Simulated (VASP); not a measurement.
```xyz
2
Lattice="4.5042 0.0000 0.0000 0.0000 4.5762 0.0000 0.0000 0.0000 4.6052" Properties=species:S:1:pos:R:3 pbc="T T T"
Cs     0.0000     0.0000     0.0000
I      2.3046     2.2881     2.3026
```

The base run (VASP): PBE GGA, plane waves, VASP's PBE PAW potentials (set 64). Settings: 400 eV cut-off, 5×5×5 Γ-centred mesh, Gaussian smearing of 0.050 eV, potentials Cs_sv I.

Only the charge-mixing settings are varied, in some rows several at once; ΔE counts from the base run. The base run took about 8 core-seconds. Times come from single runs on busy shared machines, so they are rough: good to a factor of about 2.

```tsv
setting	cost over the base run	electronic steps	ΔE (meV/atom)
AMIX = 1.0, BMIX = 1.0, IMIX = 4	within a factor of 2	12	0.0
base run	reference	12	0.0
AMIX = 1.0, BMIX = 3.0, IMIX = 4	within a factor of 2	13	0.0
AMIX = 0.1, BMIX = 1.0, IMIX = 4	within a factor of 2	14	0.0
AMIX = 0.05, BMIX = 0.0001, IMIX = 4	within a factor of 2	16	0.0
AMIX = 0.2, BMIX = 1.0, IMIX = 1	about 3 times	36	0.0
```

Left out are runs that failed, have no time on record or changed the cell.

The compound is CsI in the CsCl type structure. The cell was not relaxed at this level, it is distorted from the ideal structure.
